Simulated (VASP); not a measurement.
Here is the system:

```
Sn
1.0
    4.57236     0.00000     0.00000
   -2.28618     3.95978     0.00000
    0.00000     0.00000    16.00000
Sn
2
Cartesian
  0.00000   0.00000   8.00000
  2.28618   1.31993   8.00000
```

These are r2SCAN meta-GGA, VASP's PBE PAW potentials (set 64) (plane waves; VASP 6.6.1) values and carry that method's errors. Numerical set-up: 400 eV cut-off, 8×8×1 Γ-centred mesh, first-order Methfessel-Paxton smearing of 0.10 eV, potentials Sn_d.

The cell holds a wide vacuum, so values per volume refer to the whole cell.

Task: The ions and cell shape at fixed volume are relaxed. What does this cell relax into?

Result: 
```
Sn
1.0
    4.70690     0.00000     0.00000
   -2.35345     4.07629     0.00000
    0.00000     0.00000    15.09841
Sn
2
Direct
  0.00000   0.00000   0.50000
  0.66667   0.33333   0.50000
```

Task: How much energy does the relaxation gain?

Result: The energy (σ→0) changes by -36.7 meV/atom, in 4 ionic steps.

The cell is a hypothetical flat honeycomb sheet of tin with vacuum. Symmetry kept it flat in the relaxation, so this is not the ground state: free-standing stanene buckles. The shorter c axis is no property of tin either: at fixed volume, the vacuum shrinks to make up for the sheet's in-plane expansion.
